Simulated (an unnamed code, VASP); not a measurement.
# Ni36H (H/Ni(111)) in two plane-wave programs

One calculation is typed for both programs; each brings its own data sets. How far apart do they land? Of the first pair: The structure shown is the start of the unnamed-code relaxation below; VASP solves that cell, so the two are compared at the walk's first step.

Main program and level: unnamed code; plane waves, with VASP 6.6.1 beside it; PBE.

### 1. Starting point

The cell holds 37 atoms: 36 Ni and 1 H. Its edges and angles: a = 7.467 Å, b = 7.467 Å, c = 24.758 Å, α = 90.0°, β = 90.0°, γ = 60.0°. Vacuum lies along c.

### 2. The unnamed code: relaxation, PBE

The unnamed code runs on its default PAW (the set named soft_2) files.

The two programs are compared at the cell with which this relaxation starts, whose forces are those of its first step.

input.yaml

```yaml
crystal:
  lattice:
    - [7.4670476093, 0.0, 0.0]
    - [3.7335238046, 6.4666529209, 0.0]
    - [0.0, 0.0, 24.7584844451]
  atoms:
    - { symbol: Ni, position: [0.0, 0.0, 0.3635117497], spin: 0.7 }
    - { symbol: Ni, position: [0.1111111111, 0.1111111111, 0.4455956491], spin: 0.72 }
    - { symbol: Ni, position: [0.2222222222, 0.2222222222, 0.5274065665], spin: 0.72 }
    - { symbol: Ni, position: [0.0, 0.0, 0.6083961345], spin: 0.7 }
    - { symbol: Ni, position: [0.0, 0.3333333333, 0.3635117497], spin: 0.7 }
    - { symbol: Ni, position: [0.1111111111, 0.4444444444, 0.4455956491], spin: 0.72 }
    - { symbol: Ni, position: [0.2222222222, 0.5555555556, 0.5274065665], spin: 0.72 }
    - { symbol: Ni, position: [0.0, 0.3333333333, 0.6083961345], spin: 0.7 }
    - { symbol: Ni, position: [0.0, 0.6666666667, 0.3635117497], spin: 0.7 }
    - { symbol: Ni, position: [0.1111111111, 0.7777777778, 0.4455956491], spin: 0.72 }
    - { symbol: Ni, position: [0.2222222222, 0.8888888889, 0.5274065665], spin: 0.72 }
    - { symbol: Ni, position: [0.0, 0.6666666667, 0.6083961345], spin: 0.7 }
    - { symbol: Ni, position: [0.3333333333, 0.0, 0.3635117497], spin: 0.7 }
    - { symbol: Ni, position: [0.4444444444, 0.1111111111, 0.4455956491], spin: 0.72 }
    - { symbol: Ni, position: [0.5555555556, 0.2222222222, 0.5274065665], spin: 0.72 }
    - { symbol: Ni, position: [0.3333333333, 0.0, 0.6083961345], spin: 0.7 }
    - { symbol: Ni, position: [0.3333333333, 0.3333333333, 0.3635117497], spin: 0.7 }
    - { symbol: Ni, position: [0.4444444444, 0.4444444444, 0.4455956491], spin: 0.72 }
    - { symbol: Ni, position: [0.5555555556, 0.5555555556, 0.5274065665], spin: 0.72 }
    - { symbol: Ni, position: [0.3333333333, 0.3333333333, 0.6083961345], spin: 0.7 }
    - { symbol: Ni, position: [0.3333333333, 0.6666666667, 0.3635117497], spin: 0.7 }
    - { symbol: Ni, position: [0.4444444444, 0.7777777778, 0.4455956491], spin: 0.72 }
    - { symbol: Ni, position: [0.5555555556, 0.8888888889, 0.5274065665], spin: 0.72 }
    - { symbol: Ni, position: [0.3333333333, 0.6666666667, 0.6083961345], spin: 0.7 }
    - { symbol: Ni, position: [0.6666666667, 0.0, 0.3635117497], spin: 0.7 }
    - { symbol: Ni, position: [0.7777777778, 0.1111111111, 0.4455956491], spin: 0.72 }
    - { symbol: Ni, position: [0.8888888889, 0.2222222222, 0.5274065665], spin: 0.72 }
    - { symbol: Ni, position: [0.6666666667, 0.0, 0.6083961345], spin: 0.7 }
    - { symbol: Ni, position: [0.6666666667, 0.3333333333, 0.3635117497], spin: 0.7 }
    - { symbol: Ni, position: [0.7777777778, 0.4444444444, 0.4455956491], spin: 0.72 }
    - { symbol: Ni, position: [0.8888888889, 0.5555555556, 0.5274065665], spin: 0.72 }
    - { symbol: Ni, position: [0.6666666667, 0.3333333333, 0.6083961345], spin: 0.7 }
    - { symbol: Ni, position: [0.6666666667, 0.6666666667, 0.3635117497], spin: 0.7 }
    - { symbol: Ni, position: [0.7777777778, 0.7777777778, 0.4455956491], spin: 0.72 }
    - { symbol: Ni, position: [0.8888888889, 0.8888888889, 0.5274065665], spin: 0.72 }
    - { symbol: Ni, position: [0.6666666667, 0.6666666667, 0.6083961345], spin: 0.7 }
    - { symbol: H, position: [0.1111111111, 0.1111111111, 0.6364882503] }
magnetization:
  spin_polarized: true
kpoints:
  mp_grid: { grid: [4, 4, 1] }
hamiltonian:
  xc: pbe
scf:
  occupations: { method: fermi_dirac, width: 0.1 }
  convergence: { dr2_threshold: 1.0e-08 }
efield:
  axis: 3
  dipole_correction: true
  ramp_position: 0.97
  ramp_width: 0.06
relax:
  f_tol: 0.02
  max_steps: 60
  constraints:
    - { sites: [0, 1, 4, 5, 8, 9, 12, 13, 16, 17, 20, 21, 24, 25, 28, 29, 32, 33] }
output:
  write_potential: true
  write_density: true
  volumetric_format: npy
```

Command:

```sh
dft run input.yaml --threads 4 --pin off --max-ram 16384MiB --backend cpu --events-out ev --progress --plain --runs-dir out
```

Numbers of over 12 decimals in the logs are rounded to 6 here.

What it wrote:

```text
Engine: dft, aarch64-unknown-linux-gnu
Pseudopotentials: kind: paw
Pseudopotential: Ni, paw, valence charge 18, recommended cutoff 420 eV (normal), Ni.paw
Pseudopotential: H, paw, valence charge 1, recommended cutoff 420 eV (normal), H.paw
Functional definition: PBE
  parameter kappa = 0.804
  parameter beta = 0.066725
  exchange = pbe_x(kappa = kappa, mu = beta*pi^2/3)
  correlation = pbe_c(beta = beta)
Crystal: 37 atoms, lattice volume = 1195.508 Å³
Basis set: ecut = 420 eV, 23423 PW (Γ), exchange–correlation on 100×100×360 points (8 copies of the dense FFT grid, shifted against one another)
Bands: 405, of which v1, the nominal top of the filled ones, is band 325 counted from 1 (324 counted from 0)
Symmetry: 6 space group operations
k-points: 4 of 16 (time reversal used)
Non-local potential: Ni, projectors of the file, l = 0: 3, l = 1: 2, l = 2: 3, l = 3: 1
Non-local potential: H, projectors of the file, l = 0: 2, l = 1: 1
PAW form: soft (Blöchl's): semilocal exchange-correlation on the pseudo side does not see the compensation charge
PAW one-centre angular grid: Ni, 590 points (default); XC on 64 Gauss nodes
PAW one-centre angular grid: H, 110 points (default); XC on 64 Gauss nodes
Initial density: superposition of atomic densities (neutral atoms: chi_scale 0, normalization atom)
Starting moments: Σ|m| = 25.56 μB on 36 of 37 sites
Initial wavefunctions: pseudopotential atomic-orbital guess
Functional: x = pbe(κ = 0.804, μ = 0.219515), c = pbe(β = 0.066725)
SCF iter   1: F=—  HF=-210202.168268 eV  |F-HF|=—  |Δ(HF+E_count)|=         —  Δρ=2.95e-2 (↑1.14e-2 ↓2.95e-2)  dr2=2.45e1  dr2_m=2.35e0  M=26.999 μB ∫|m|=28.445 μB  β_m=1.00  ethr=3.10e-3  p=-0.000 e·Å  D=-7.74e-7 V/Å  ΔV_dip=0.00 eV  dr2_dipole=4.36e-3  V_vac-E_F(+/−)=7.26/7.26 eV  ⟨swp⟩=8.2  Hψ=15292  notcnv=0  defer=310
Mixer restart at iter 1: flushing history
efield: sawtooth ramp at fractional position 0.9700 (set: `efield.ramp_position`, or a place that a band, a saddle search or an elastic batch's reference lends), width 0.0600; the density the first Hamiltonian is built on has a dipole p = -0.000 e·Å; the dipole correction subtracts the counter field D = -7.74e-7 V/Å, which shifts the + side's vacuum level by +0.00 eV against the − side's; the planar-averaged density in the ramp window peaks in size at 5.7e-6 e/Å³
preconditioner: auto → LDOS  [metal: Δε(μ)=0.009 eV  Ē_g=7.180 eV  σ=0.100 eV  W_gap=0.02  n_scr=276 (ndim 8)  ℏωp=20.4 eV  f_vac=0.614  D(μ)=69.27/eV (n_scr^D=672)]
spin=Collinear: LDOS preconditioning applied to the charge; magnetization (m = ρ↑ − ρ↓) channel mixes plain (no charge-response kernel on spin).
SCF iter   2: F=—  HF=-210206.133363 eV  |F-HF|=—  |Δ(HF+E_count)|=    3.97e0  Δρ=1.43e-2 (↑1.43e-2 ↓1.13e-2)  dr2=5.30e0  dr2_m=5.86e-2  M=26.480 μB ∫|m|=29.187 μB  β_m=0.31  ethr=3.10e-3  p=-0.005 e·Å  D=-7.51e-4 V/Å  ΔV_dip=0.02 eV  dr2_dipole=4.99e-4  V_vac-E_F(+/−)=6.43/6.41 eV  ⟨swp⟩=2.2  Hψ=5331  notcnv=0  defer=344
density mixer auto → msr1: a metal under ldos (density of states about μ 3.77 of a free-electron gas's, 276 screened modes)
SCF iter   3: F=—  HF=-210218.369112 eV  |F-HF|=—  |Δ(HF+E_count)|=    1.22e1  Δρ=6.26e-3 (↑6.26e-3 ↓5.41e-3)  dr2=1.21e0  dr2_m=4.55e-2  M=26.392 μB ∫|m|=29.217 μB  β_m=0.46  ethr=8.17e-4  p=-0.002 e·Å  D=-2.74e-4 V/Å  ΔV_dip=0.01 eV  dr2_dipole=1.30e-3  V_vac-E_F(+/−)=6.00/5.99 eV  ⟨swp⟩=2.8  Hψ=5302  notcnv=0  defer=354
SCF iter   4: F=—  HF=-210231.828486 eV  |F-HF|=—  |Δ(HF+E_count)|=    1.35e1  Δρ=6.97e-3 (↑4.82e-3 ↓6.97e-3)  dr2=1.03e0  dr2_m=3.49e-2  M=25.523 μB ∫|m|=28.977 μB  β_m=0.73  ethr=1.87e-4  p=0.006 e·Å  D=8.57e-4 V/Å  ΔV_dip=-0.02 eV  dr2_dipole=1.07e-4  V_vac-E_F(+/−)=5.41/5.43 eV  ⟨swp⟩=2.9  Hψ=6722  notcnv=0  defer=360
SCF iter   5: F=—  HF=-210235.554612 eV  |F-HF|=—  |Δ(HF+E_count)|=    3.73e0  Δρ=4.49e-3 (↑2.57e-3 ↓4.49e-3)  dr2=3.35e-1  dr2_m=2.75e-2  M=24.451 μB ∫|m|=28.157 μB  β_m=0.76  ethr=1.58e-4  p=0.002 e·Å  D=3.41e-4 V/Å  ΔV_dip=-0.01 eV  dr2_dipole=4.08e-5  V_vac-E_F(+/−)=5.13/5.14 eV  ⟨swp⟩=2.2  Hψ=5570  notcnv=0  defer=378
SCF iter   6: F=—  HF=-210235.539159 eV  |F-HF|=—  |Δ(HF+E_count)|=   1.55e-2  Δρ=3.52e-3 (↑1.66e-3 ↓3.52e-3)  dr2=1.91e-1  dr2_m=1.85e-2  M=24.159 μB ∫|m|=27.826 μB  β_m=0.86  ethr=5.16e-5  p=0.008 e·Å  D=1.14e-3 V/Å  ΔV_dip=-0.03 eV  dr2_dipole=3.59e-3  V_vac-E_F(+/−)=5.15/5.18 eV  ⟨swp⟩=2.0  Hψ=5054  notcnv=0  defer=384
SCF iter   7: F=—  HF=-210235.581308 eV  |F-HF|=—  |Δ(HF+E_count)|=         —  Δρ=2.41e-3 (↑2.00e-3 ↓2.41e-3)  dr2=7.27e-2  dr2_m=3.59e-2  M=23.514 μB ∫|m|=27.120 μB  β_m=0.86  ethr=2.94e-5  p=-0.004 e·Å  D=-6.49e-4 V/Å  ΔV_dip=0.02 eV  dr2_dipole=2.19e-3  V_vac-E_F(+/−)=5.10/5.08 eV  ⟨swp⟩=2.0  Hψ=5050  notcnv=0  defer=383
[...]
k-point 3 ↓: bands = [... 321 lower, 2.7479, 2.8045, 2.8198, 2.8248, 2.8395, 2.8461, 2.8774, 2.9205, ... 76 higher]
--- Relaxed structure (4 steps of the walk, 4 accepted, 0 SCFs on fresh bases) ---
  F+E_penalty+E_count = -210235.69493254 eV   max|allowed force component| = 7.940e-3 eV/Å
  atoms:
    - { symbol: Ni, position: [1.1111113280699718e-11, 1.1111113280699722e-11, 0.3635117497] }
    - { symbol: Ni, position: [0.111111, 0.111111, 0.445596] }
    - { symbol: Ni, position: [0.222200, 0.222200, 0.527314] }
    - { symbol: Ni, position: [-0.000709568, -0.000709568, 0.609501] }
    - { symbol: Ni, position: [1.1111084274872951e-11, 0.333333, 0.3635117497] }
    - { symbol: Ni, position: [0.111111, 0.444444, 0.445596] }
    - { symbol: Ni, position: [0.222044, 0.555644, 0.527314] }
    - { symbol: Ni, position: [-0.000709568, 0.334752, 0.609501] }
    - { symbol: Ni, position: [-2.2222224060897133e-11, 0.666667, 0.3635117497] }
    - { symbol: Ni, position: [0.111111, 0.777778, 0.445596] }
    - { symbol: Ni, position: [0.222200, 0.888932, 0.527314] }
    - { symbol: Ni, position: [-7.754768312911997e-5, 0.666705, 0.608227] }
    - { symbol: Ni, position: [0.333333, 1.1111113280699722e-11, 0.3635117497] }
    - { symbol: Ni, position: [0.444444, 0.111111, 0.445596] }
    - { symbol: Ni, position: [0.555644, 0.222044, 0.527314] }
    - { symbol: Ni, position: [0.334752, -0.000709568, 0.609501] }
    - { symbol: Ni, position: [0.333333, 0.333333, 0.3635117497] }
    - { symbol: Ni, position: [0.444444, 0.444444, 0.445596] }
    - { symbol: Ni, position: [0.555644, 0.555644, 0.527314] }
    - { symbol: Ni, position: [0.334157, 0.334157, 0.608229] }
    - { symbol: Ni, position: [0.333333, 0.666667, 0.3635117497] }
    - { symbol: Ni, position: [0.444444, 0.777778, 0.445596] }
    - { symbol: Ni, position: [0.555049, 0.889142, 0.527582] }
    - { symbol: Ni, position: [0.334157, 0.665019, 0.608229] }
[...]
- { symbol: Ni, position: [0.666667, 0.333333, 0.3635117497] }
    - { symbol: Ni, position: [0.777778, 0.444444, 0.445596] }
    - { symbol: Ni, position: [0.889142, 0.555049, 0.527582] }
    - { symbol: Ni, position: [0.665019, 0.334157, 0.608229] }
    - { symbol: Ni, position: [0.666667, 0.666667, 0.3635117497] }
    - { symbol: Ni, position: [0.777778, 0.777778, 0.445596] }
    - { symbol: Ni, position: [0.889142, 0.889142, 0.527582] }
    - { symbol: Ni, position: [0.666705, 0.666705, 0.608227] }
    - { symbol: H, position: [0.111111, 0.111111, 0.646047] }
```

Elapsed: 22 min, on 4 threads of Arm Neoverse V1, shared host; peak memory 9.4 GiB.

In the SCF lines HF is the Harris–Foulkes energy and dr2 the Hartree energy of the density residual, in eV; the loop may stop once dr2 is under the threshold and the program's other checks hold. Hψ counts applications of the Hamiltonian.

### 3. VASP: single point, PBE, start cell, pair 1

The same cell, functional, mesh and smearing now go to VASP, with its own data sets.

Lines of VASP's logs that name or quote its potential files are left out.

INCAR

```
SYSTEM = Ni36H
PREC = Accurate
ENCUT = 520
EDIFF = 1E-06
NELM = 200
ISMEAR = -1
SIGMA = 0.1
LREAL = Auto
ALGO = Normal
GGA = PE
NBANDS = 212
ISPIN = 2
MAGMOM = 0.7 0.71 0.73 0.51 0.7 0.72 0.71 0.51 0.7 0.72 0.73 0.69 0.7 0.72 0.71 0.51 0.7 0.71 0.71 0.71 0.7 0.72 0.68 0.71 0.7 0.72 0.73 0.69 0.7 0.72 0.68 0.71 0.7 0.71 0.68 0.69 -0.01
LASPH = .TRUE.
LMAXMIX = 4
LORBIT = 11
LWAVE = .FALSE.
LCHARG = .FALSE.
ISIF = 2
LDIPOL = .TRUE.
IDIPOL = 3
DIPOL = 0.5 0.5 0.49
LVHAR = .TRUE.
GGA_COMPAT = .FALSE.
NELMDL = -8
KPAR = 4
```

POSCAR

```
Ni36H
1.0
    7.4670476093      0.0000000000      0.0000000000
    3.7335238046      6.4666529209      0.0000000000
    0.0000000000      0.0000000000     24.7584844451
Ni H
36 1
Direct
    0.0000000045      0.9999999978      0.3635117497
    0.1111111192      0.1111111125      0.4455956512
    0.2222222231      0.2222222164      0.5274065555
    0.0000000045      0.9999999978      0.6083961251
    0.0000000045      0.3333333419      0.3635117497
    0.1111111084      0.4444444458      0.4455956512
    0.2222222231      0.5555555605      0.5274065555
    0.0000000045      0.3333333419      0.6083961251
    0.9999999938      0.6666666752      0.3635117497
    0.1111111084      0.7777777899      0.4455956512
    0.2222222231      0.8888889047      0.5274065555
    0.9999999938      0.6666666752      0.6083961251
    0.3333333486      0.9999999978      0.3635117497
    0.4444444525      0.1111111017      0.4455956512
    0.5555555672      0.2222222164      0.5274065555
    0.3333333486      0.9999999978      0.6083961251
    0.3333333378      0.3333333311      0.3635117497
    0.4444444525      0.4444444458      0.4455956512
    0.5555555672      0.5555555605      0.5274065555
    0.3333333378      0.3333333311      0.6083961251
    0.3333333378      0.6666666752      0.3635117497
    0.4444444525      0.7777777899      0.4455956512
    0.5555556011      0.8888888715      0.5274065555
    0.3333333378      0.6666666752      0.6083961251
    0.6666666819      0.9999999871      0.3635117497
    0.7777777966      0.1111111017      0.4455956512
    0.8888889114      0.2222222164      0.5274065555
    0.6666666819      0.9999999871      0.6083961251
    0.6666666819      0.3333333311      0.3635117497
    0.7777777966      0.4444444458      0.4455956512
    0.8888888782      0.5555555944      0.5274065555
    0.6666666819      0.3333333311      0.6083961251
    0.6666666819      0.6666666752      0.3635117497
    0.7777777859      0.7777777792      0.4455956512
    0.8888888782      0.8888888715      0.5274065555
    0.6666666819      0.6666666752      0.6083961251
    0.1111111192      0.1111111125      0.6364882323
```

KPOINTS

```
Automatic mesh
0
Gamma
4 4 1
0 0 0
```

The projector-augmented-wave data sets are Ni and H (PBE family, release 64).

Command:

```sh
mpirun -np 4 vasp_std
```

What it wrote:

```text
[banner, memory and clock lines left out]
running    4 mpi-ranks, on    1 nodes
[...]
LDA part: xc-table for (Slater+PW92), standard interpolation
 POSCAR, INCAR and KPOINTS ok, starting setup
[...]
entering main loop
       N       E                     dE             d eps       ncg     rms          rms(c)
DAV:   1     0.275845648585E+04    0.27585E+04   -0.15916E+05  3392   0.180E+03
DAV:   2     0.291459370520E+02   -0.27293E+04   -0.26300E+04  3392   0.401E+02
DAV:   3    -0.213677467017E+03   -0.24282E+03   -0.21888E+03  3564   0.169E+02
DAV:   4    -0.224654146613E+03   -0.10977E+02   -0.10537E+02  3584   0.361E+01
[...]
DAV:  68    -0.190205678478E+03   -0.14269E-05   -0.13819E-08  1864   0.222E-04    0.330E-04
DAV:  69    -0.190205680036E+03   -0.15573E-05   -0.13430E-08  1880   0.272E-04    0.297E-04
DAV:  70    -0.190205680876E+03   -0.83979E-06   -0.11311E-08  1860   0.210E-04
   1 F= -.19020568E+03 E0= -.18913053E+03  d E =-.215030E+01  mag=    22.7835
```

Parts of OUTCAR (step 3):

```text
  Total      -11.3915665    -11.3915665     -1.2529245      0.0000000     -0.0000000      0.0000000
  in kB      -15.2665710    -15.2665710     -1.6791248      0.0000000     -0.0000000      0.0000000
  external PRESSURE =     -10.7374223 kB  Pullay stress =       0.0000000 kB

 POSITION                                       TOTAL-FORCE (eV/Angst)
 -----------------------------------------------------------------------------------
      3.73352      6.46665      9.00000         0.001181      0.000682      0.141935
      1.24451      0.71852     11.03227         0.000000     -0.000000     -0.142705
      2.48902      1.43703     13.05779         0.040505      0.023385     -0.144013
      3.73352      6.46665     15.06297        -0.597737     -0.345103     -0.166310
      1.24451      2.15555      9.00000         0.000000     -0.001364      0.141935
      2.48902      2.87407     11.03227        -0.006103      0.004527     -0.138322
      3.73352      3.59258     13.05779        -0.008537      0.004929      0.007149
      1.24451      2.15555     15.06297        -0.000000      0.690207     -0.166310
      9.95606      4.31110      9.00000         0.001215     -0.000701      0.155105
      3.73352      5.02962     11.03227        -0.006972      0.003022     -0.138322
      4.97803      5.74814     13.05779         0.000000     -0.046771     -0.144013
      9.95606      4.31110     15.06297        -0.011166      0.006447     -0.036163
      6.22254      6.46665      9.00000        -0.001181      0.000682      0.141935
      3.73352      0.71852     11.03227         0.000869     -0.007549     -0.138322
[...]
-----------------------------------------------------------------------------------
    total drift:                               -0.000006      0.000014      0.004140

  FREE ENERGIE OF THE ION-ELECTRON SYSTEM (eV)
  ---------------------------------------------------
  free  energy   TOTEN  =      -190.2056808755 eV

  energy  without entropy=     -188.0553786239  energy(sigma->0) =     -189.13052975

 magnetization (x)
# of ion       s       p       d       tot
------------------------------------------
    1       -0.007  -0.024   0.688   0.658
    2       -0.007  -0.026   0.702   0.669
    3       -0.006  -0.025   0.708   0.678
    4       -0.007  -0.020   0.506   0.479
    5       -0.007  -0.024   0.688   0.658
    6       -0.007  -0.025   0.704   0.672
    7       -0.007  -0.025   0.700   0.668
    8       -0.007  -0.020   0.506   0.479
    9       -0.006  -0.023   0.690   0.661
   10       -0.007  -0.025   0.704   0.672
   11       -0.006  -0.025   0.708   0.678
   12       -0.005  -0.022   0.676   0.649
   13       -0.007  -0.024   0.688   0.658
[...]
--------------------------------------------------
tot         -0.236  -0.855  24.395  23.304

[... 1 further part left out ...]
```

### 4. Comparison

Known differences besides the potentials themselves: VASP starts from the moments at which the unnamed code ended; the data sets hold 649 valence electrons in the unnamed code (on its default PAW (the set named soft_2) files) and 361 in VASP; the cutoff is 420 eV in the unnamed code and 520 eV in VASP (PREC = Accurate, projectors in real space). Total energies have different zeros and are not compared.

Forces on 7 of the 37 atoms, those with the largest forces and the largest differences (eV/Å; atoms numbered as in POSCAR):

```csv
atom,"unnamed code x, y, z","VASP x, y, z"
Ni4,"-0.595, -0.343, -0.160","-0.598, -0.345, -0.166"
Ni8,"0.000, 0.687, -0.160","0.000, 0.690, -0.166"
Ni9,"0.001, -0.001, 0.155","0.001, -0.001, 0.155"
Ni16,"0.595, -0.343, -0.160","0.598, -0.345, -0.166"
Ni25,"0.000, 0.001, 0.155","0.000, 0.001, 0.155"
Ni34,"0.000, 0.000, -0.194","0.000, 0.000, -0.195"
H37,"0.000, 0.000, 1.049","0.000, 0.000, 1.055"
```

The forces differ by 1.9 meV/Å r.m.s., which is 1.1 % of the r.m.s. force of 0.168 eV/Å (both taken over all components). Moments aren't recorded for both runs of this pair, so they may hold unlike magnetic states. Where the cell holds vacuum, a pressure given here is an average over it and none of the material.

### 5. The unnamed code: relaxation, PBE

This run makes the geometry at which the two programs are then compared.

The structure compared here is the end of the unnamed-code relaxation.

This is the run of step 2 again, met here at its other cell.

[end of part 1 of 2]

[Lines on the potential files, build, host, timing and source positions are cut from VASP's logs without a mark.]

[Logs are printed without paths, hosts, clocks, repeated set-up lines and the standing remarks that a program may print on its own settings, such as how far it seeks lower states.]

[Hosts, paths, dates, database ids (printed as entryN), source tags and the programs' standing remarks are cut or masked in the printed files.]

[VASP runs that did not converge can be left out without a line of their own.]
